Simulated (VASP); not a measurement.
All values below come from PBE GGA, VASP's PBE PAW potentials (set 64) (plane waves; VASP).

The input files of a VASP run:

### INCAR
```
SYSTEM = Ta(111) slab
PREC = Normal
ENCUT = 400
EDIFF = 1E-5
NELM = 100
ALGO = Normal
LREAL = .FALSE.
LASPH = .TRUE.
ISMEAR = 1
SIGMA = 0.1
GGA = PE
LMAXMIX = 6
LWAVE = .TRUE.
LCHARG = .FALSE.
NELMIN = 4
LDIPOL = .TRUE.
IDIPOL = 3
DIPOL = 0.5 0.5 0.5
IBRION = 2
ISIF = 2
NSW = 50
EDIFFG = -0.03
```

### POSCAR
```
Ta(111) slab
1.0
  4.6946652028   0.0000000000   0.0000000000
 -2.3473320984   4.0656990391   0.0000000000
  0.0000000000   0.0000000000  24.6721689374
Ta
10
Cartesian
  0.0000000000   0.0000000000   8.0237594210
  2.3473351164   1.3552316578   8.9820511347
 -0.0000020120   2.7104673813   9.9403428484
  0.0000000000   0.0000000000  10.8986345621
  2.3473351164   1.3552316578  11.8569262758
 -0.0000020120   2.7104673813  12.8152426616
  0.0000000000   0.0000000000  13.7735343753
  2.3473351164   1.3552316578  14.7318260890
 -0.0000020120   2.7104673813  15.6901178027
  0.0000000000   0.0000000000  16.6484095164
```

### KPOINTS
```
K-points
0
Gamma
  7 7 1
0 0 0
```

POTCAR, in this order: Ta_pv (PBE.64 set). Program: vasp_std.

The run wrote:

### OUTCAR
```
 ion  position               nearest neighbor table
   1  0.000  0.000  0.325-   4 2.87   2 2.87   2 2.87   2 2.87   3 3.32   3 3.32   3 3.32
   2  0.667  0.333  0.364-   5 2.87   1 2.87   3 2.87   3 2.87   1 2.87   1 2.87   3 2.87   4 3.32
                             4 3.32   4 3.32
   3  0.333  0.667  0.403-   4 2.87   2 2.87   2 2.87   4 2.87   4 2.87   2 2.87   6 2.87   1 3.32
                             5 3.32   5 3.32   1 3.32   1 3.32   5 3.32
   4  0.000  0.000  0.442-   1 2.87   3 2.87   5 2.87   3 2.87   5 2.87   5 2.87   3 2.87   7 2.87
                             2 3.32   2 3.32   2 3.32   6 3.32   6 3.32   6 3.32
   5  0.667  0.333  0.481-   2 2.87   4 2.87   4 2.87   4 2.87   6 2.87   6 2.87   6 2.87   8 2.87
                             3 3.32   3 3.32   3 3.32   7 3.32   7 3.32   7 3.32
   6  0.333  0.667  0.519-   9 2.87   7 2.87   7 2.87   7 2.87   5 2.87   5 2.87   5 2.87   3 2.87
                             8 3.32   8 3.32   8 3.32   4 3.32   4 3.32   4 3.32
   7  0.000  0.000  0.558-  10 2.87   8 2.87   6 2.87   6 2.87   8 2.87   8 2.87   6 2.87   4 2.87
                             9 3.32   9 3.32   9 3.32   5 3.32   5 3.32   5 3.32
   8  0.667  0.333  0.597-   7 2.87   9 2.87   9 2.87   7 2.87   7 2.87   9 2.87   5 2.87  10 3.32
                             6 3.32   6 3.32  10 3.32  10 3.32   6 3.32
   9  0.333  0.667  0.636-   6 2.87  10 2.87   8 2.87   8 2.87  10 2.87  10 2.87   8 2.87   7 3.32
                             7 3.32   7 3.32
  10  0.000  0.000  0.675-   7 2.87   9 2.87   9 2.87   9 2.87   8 3.32   8 3.32   8 3.32
  LATTYP: Found a hexagonal cell.
 ALAT       =     4.6946652028
 C/A-ratio  =     5.2553628154
 Subroutine PRICEL returns:
 Original cell was already a primitive cell.
 Subroutine GETGRP returns: Found 12 space group operations
The static configuration has the point symmetry D_3d.
The dynamic configuration has the point symmetry D_3d.
 Subroutine INISYM returns: Found 12 space group operations
 Subroutine IBZKPT returns following result:
 Found      8 irreducible k-points:

 Following reciprocal coordinates:
            Coordinates               Weight
  0.000000  0.000000  0.000000      1.000000
  0.142857  0.000000  0.000000      6.000000
  0.285714  0.000000  0.000000      6.000000
  0.428571  0.000000  0.000000      6.000000
  0.142857  0.142857  0.000000      6.000000
  0.285714  0.142857  0.000000     12.000000
  0.428571  0.142857  0.000000      6.000000
...
```

**OSZICAR**
```
...
   5 F= -.11143674E+03 E0= -.11144186E+03  d E =-.675723E+00
       N       E                     dE             d eps       ncg     rms          rms(c)
DAV:   1    -0.111338588836E+03    0.98155E-01   -0.31895E+01  1056   0.278E+01    0.941E-01
DAV:   2    -0.111525612816E+03   -0.18702E+00   -0.20698E+00  1150   0.746E+00    0.666E-01
DAV:   3    -0.111535194929E+03   -0.95821E-02   -0.22847E-01  1374   0.246E+00    0.647E-01
DAV:   4    -0.111520563178E+03    0.14632E-01   -0.55716E-02  1358   0.131E+00    0.252E-01
DAV:   5    -0.111520853626E+03   -0.29045E-03   -0.81593E-03  1440   0.425E-01    0.120E-01
DAV:   6    -0.111520716481E+03    0.13715E-03   -0.18977E-03  1412   0.269E-01    0.569E-02
DAV:   7    -0.111520700157E+03    0.16324E-04   -0.62500E-04  1424   0.155E-01    0.333E-02
DAV:   8    -0.111520679330E+03    0.20828E-04   -0.19877E-04  1332   0.850E-02    0.151E-02
DAV:   9    -0.111520678995E+03    0.33456E-06   -0.32132E-05  1026   0.369E-02
   6 F= -.11152068E+03 E0= -.11152493E+03  d E =-.839408E-01
       N       E                     dE             d eps       ncg     rms          rms(c)
DAV:   1    -0.111416511990E+03    0.10417E+00   -0.22001E+01  1056   0.231E+01    0.771E-01
DAV:   2    -0.111544817518E+03   -0.12831E+00   -0.14296E+00  1148   0.613E+00    0.488E-01
DAV:   3    -0.111553891003E+03   -0.90735E-02   -0.13656E-01  1382   0.186E+00    0.525E-01
DAV:   4    -0.111544278664E+03    0.96123E-02   -0.38072E-02  1350   0.109E+00    0.208E-01
DAV:   5    -0.111544455163E+03   -0.17650E-03   -0.54557E-03  1424   0.342E-01    0.954E-02
DAV:   6    -0.111544363481E+03    0.91682E-04   -0.11123E-03  1400   0.211E-01    0.449E-02
DAV:   7    -0.111544353553E+03    0.99273E-05   -0.34839E-04  1424   0.113E-01    0.246E-02
DAV:   8    -0.111544346593E+03    0.69605E-05   -0.10562E-04  1190   0.619E-02    0.122E-02
DAV:   9    -0.111544348129E+03   -0.15359E-05   -0.19897E-05   832   0.319E-02
   7 F= -.11154435E+03 E0= -.11154694E+03  d E =-.107610E+00
       N       E                     dE             d eps       ncg     rms          rms(c)
DAV:   1    -0.111491355547E+03    0.52991E-01   -0.16353E+01  1056   0.199E+01    0.795E-01
DAV:   2    -0.111598144555E+03   -0.10679E+00   -0.10885E+00  1124   0.565E+00    0.715E-01
DAV:   3    -0.111587846843E+03    0.10298E-01   -0.18100E-01  1366   0.237E+00    0.494E-01
DAV:   4    -0.111580870218E+03    0.69766E-02   -0.25777E-02  1332   0.893E-01    0.175E-01
DAV:   5    -0.111581077113E+03   -0.20689E-03   -0.44646E-03  1430   0.328E-01    0.894E-02
DAV:   6    -0.111580972236E+03    0.10488E-03   -0.14037E-03  1424   0.232E-01    0.452E-02
DAV:   7    -0.111580941158E+03    0.31079E-04   -0.34015E-04  1318   0.114E-01    0.210E-02
DAV:   8    -0.111580946997E+03   -0.58397E-05   -0.82209E-05  1224   0.499E-02
   8 F= -.11158095E+03 E0= -.11158136E+03  d E =-.365989E-01
       N       E                     dE             d eps       ncg     rms          rms(c)
DAV:   1    -0.111421264062E+03    0.15968E+00   -0.32447E+01  1056   0.280E+01    0.117E+00
DAV:   2    -0.111640012197E+03   -0.21875E+00   -0.22168E+00  1124   0.808E+00    0.107E+00
DAV:   3    -0.111612925096E+03    0.27087E-01   -0.40007E-01  1358   0.348E+00    0.731E-01
DAV:   4    -0.111598854160E+03    0.14071E-01   -0.51183E-02  1332   0.127E+00    0.260E-01
DAV:   5    -0.111599321740E+03   -0.46758E-03   -0.10013E-02  1428   0.496E-01    0.138E-01
DAV:   6    -0.111599056990E+03    0.26475E-03   -0.34692E-03  1408   0.359E-01    0.668E-02
DAV:   7    -0.111598981850E+03    0.75140E-04   -0.72018E-04  1376   0.165E-01    0.299E-02
DAV:   8    -0.111598996128E+03   -0.14279E-04   -0.15236E-04  1332   0.623E-02    0.138E-02
DAV:   9    -0.111599010819E+03   -0.14691E-04   -0.19766E-05   880   0.313E-02    0.770E-03
DAV:  10    -0.111599036682E+03   -0.25862E-04   -0.10933E-05   752   0.127E-02    0.315E-03
DAV:  11    -0.111599055429E+03   -0.18747E-04   -0.35101E-06   736   0.832E-03    0.182E-03
DAV:  12    -0.111599080285E+03   -0.24856E-04   -0.59682E-06   768   0.504E-03    0.141E-03
DAV:  13    -0.111599097114E+03   -0.16829E-04   -0.52314E-06   788   0.382E-03    0.746E-04
DAV:  14    -0.111599104563E+03   -0.74492E-05   -0.21284E-06   736   0.252E-03
   9 F= -.11159910E+03 E0= -.11159848E+03  d E =-.547564E-01
       N       E                     dE             d eps       ncg     rms          rms(c)
DAV:   1    -0.111514596656E+03    0.84500E-01   -0.15599E+01  1056   0.191E+01    0.823E-01
DAV:   2    -0.111616776898E+03   -0.10218E+00   -0.10955E+00  1056   0.532E+00    0.637E-01
DAV:   3    -0.111619002472E+03   -0.22256E-02   -0.13060E-01  1368   0.201E+00    0.560E-01
DAV:   4    -0.111610317152E+03    0.86853E-02   -0.33886E-02  1310   0.102E+00    0.242E-01
DAV:   5    -0.111610650062E+03   -0.33291E-03   -0.51452E-03  1350   0.311E-01    0.941E-02
DAV:   6    -0.111610482718E+03    0.16734E-03   -0.10375E-03  1374   0.205E-01    0.419E-02
DAV:   7    -0.111610479481E+03    0.32366E-05   -0.45794E-04  1352   0.118E-01    0.279E-02
DAV:   8    -0.111610468263E+03    0.11219E-04   -0.11371E-04  1348   0.689E-02    0.904E-03
DAV:   9    -0.111610473826E+03   -0.55637E-05   -0.95540E-06   722   0.200E-02
  10 F= -.11161047E+03 E0= -.11161070E+03  d E =-.113693E-01
       N       E                     dE             d eps       ncg     rms          rms(c)
DAV:   1    -0.111609242699E+03    0.12256E-02   -0.23765E-01  1056   0.236E+00    0.102E-01
DAV:   2    -0.111610796045E+03   -0.15533E-02   -0.16741E-02  1064   0.653E-01    0.736E-02
DAV:   3    -0.111610871537E+03   -0.75492E-04   -0.19458E-03  1368   0.246E-01    0.708E-02
DAV:   4    -0.111610729232E+03    0.14231E-03   -0.59436E-04  1318   0.131E-01    0.303E-02
DAV:   5    -0.111610737951E+03   -0.87188E-05   -0.84791E-05  1288   0.414E-02
  11 F= -.11161074E+03 E0= -.11161083E+03  d E =-.116334E-01
       N       E                     dE             d eps       ncg     rms          rms(c)
DAV:   1    -0.111588461343E+03    0.22268E-01   -0.50453E+00  1056   0.106E+01    0.435E-01
DAV:   2    -0.111621607531E+03   -0.33146E-01   -0.33352E-01  1200   0.307E+00    0.440E-01
DAV:   3    -0.111617128530E+03    0.44790E-02   -0.51802E-02  1320   0.134E+00    0.275E-01
DAV:   4    -0.111615668394E+03    0.14601E-02   -0.68250E-03  1266   0.457E-01    0.117E-01
DAV:   5    -0.111615706878E+03   -0.38484E-04   -0.18537E-03  1360   0.254E-01    0.715E-02
DAV:   6    -0.111615641389E+03    0.65489E-04   -0.69642E-04  1364   0.162E-01    0.255E-02
DAV:   7    -0.111615637970E+03    0.34192E-05   -0.89729E-05  1238   0.598E-02
  12 F= -.11161564E+03 E0= -.11161623E+03  d E =-.490002E-02
       N       E                     dE             d eps       ncg     rms          rms(c)
DAV:   1    -0.111615594356E+03    0.47033E-04   -0.10096E-02  1064   0.474E-01    0.205E-02
DAV:   2    -0.111615657670E+03   -0.63314E-04   -0.65138E-04  1200   0.135E-01    0.189E-02
DAV:   3    -0.111615651349E+03    0.63210E-05   -0.10013E-04  1120   0.601E-02    0.133E-02
DAV:   4    -0.111615647390E+03    0.39592E-05   -0.14901E-05   724   0.243E-02
  13 F= -.11161565E+03 E0= -.11161623E+03  d E =-.490944E-02
       N       E                     dE             d eps       ncg     rms          rms(c)
DAV:   1    -0.111611486809E+03    0.41645E-02   -0.98400E-01  1056   0.479E+00    0.161E-01
DAV:   2    -0.111616876560E+03   -0.53898E-02   -0.60100E-02  1138   0.125E+00    0.958E-02
DAV:   3    -0.111617267805E+03   -0.39125E-03   -0.47025E-03  1384   0.363E-01    0.108E-01
DAV:   4    -0.111616897379E+03    0.37043E-03   -0.14704E-03  1332   0.221E-01    0.413E-02
DAV:   5    -0.111616913167E+03   -0.15788E-04   -0.19452E-04  1392   0.677E-02    0.223E-02
DAV:   6    -0.111616909792E+03    0.33748E-05   -0.65239E-05  1134   0.498E-02
  14 F= -.11161691E+03 E0= -.11161812E+03  d E =-.126240E-02
```

OUTCAR:
```
------------------------ aborting loop because EDIFF is reached ----------------------------------------
  FORCE on cell =-STRESS in cart. coord.  units (eV):
  Direction    XX          YY          ZZ          XY          YZ          ZX
  --------------------------------------------------------------------------------------
  Total       -1.2826928     -1.2826926     -0.1051912     -0.0000002      0.0000000      0.0000000
  in kB       -4.3640130     -4.3640124     -0.3578844     -0.0000005      0.0000000      0.0000000
  external PRESSURE =      -3.0286366 kB  Pullay stress =       0.0000000 kB
  volume of cell :      470.92
      direct lattice vectors                 reciprocal lattice vectors
     4.694665203  0.000000000  0.000000000     0.213007735  0.122980055  0.000000000
    -2.347332098  4.065699039  0.000000000     0.000000000  0.245960163  0.000000000
     0.000000000  0.000000000 24.672168937     0.000000000  0.000000000  0.040531499
 POSITION                                       TOTAL-FORCE (eV/Angst)
 -----------------------------------------------------------------------------------
      0.00000      0.00000      8.33650         0.000000      0.000000     -0.006717
      2.34734      1.35523      9.10445        -0.000000      0.000000      0.005709
     -0.00000      2.71047      9.86868         0.000000      0.000000      0.003869
      0.00000      0.00000     10.94200        -0.000000      0.000000     -0.004052
      2.34734      1.35523     11.90508         0.000000     -0.000000      0.018960
     -0.00000      2.71047     12.76709         0.000000      0.000000     -0.018960
     -2.34733      4.06570     13.73017        -0.000000     -0.000000      0.004052
      2.34734      1.35523     14.80349        -0.000000      0.000000     -0.003869
     -0.00000      2.71047     15.56772         0.000000     -0.000000     -0.005709
     -2.34733      4.06570     16.33567        -0.000000      0.000000      0.006717
 -----------------------------------------------------------------------------------
    total drift:                                0.000000      0.000000      0.000000
  FREE ENERGIE OF THE ION-ELECTRON SYSTEM (eV)
  ---------------------------------------------------
  free  energy   TOTEN  =      -111.6169097919 eV

  energy  without entropy=     -111.6205384117  energy(sigma->0) =     -111.61811933

 reached required accuracy - stopping structural energy minimisation
```
(Selected blocks of OUTCAR.)

**CONTCAR**
```
Ta(111) slab
   1.00000000000000
     4.6946652028000004    0.0000000000000000    0.0000000000000000
    -2.3473320983999999    4.0656990391000001    0.0000000000000000
     0.0000000000000000    0.0000000000000000   24.6721689373999986
  Ta
    10
Direct
     0.0000000000000000    0.0000000000000000    0.3378909070145156
     0.6666669999999968    0.3333330000000032    0.3690170183143797
     0.3333330000000032    0.6666669999999968    0.3999925304004108
     0.0000000000000000    0.0000000000000000    0.4434957400076195
     0.6666669999999968    0.3333330000000032    0.4825308453500645
     0.3333330000000032    0.6666669999999968    0.5174691546499359
     0.0000000000000000    1.0000000000000000    0.5565042599923807
     0.6666669999999968    0.3333330000000032    0.6000074695995893
     0.3333330000000032    0.6666669999999968    0.6309829816856203
     0.0000000000000000    1.0000000000000000    0.6621090929854844
```

The cell is a thin slab with vacuum, built from Ta (bcc): (111) face.
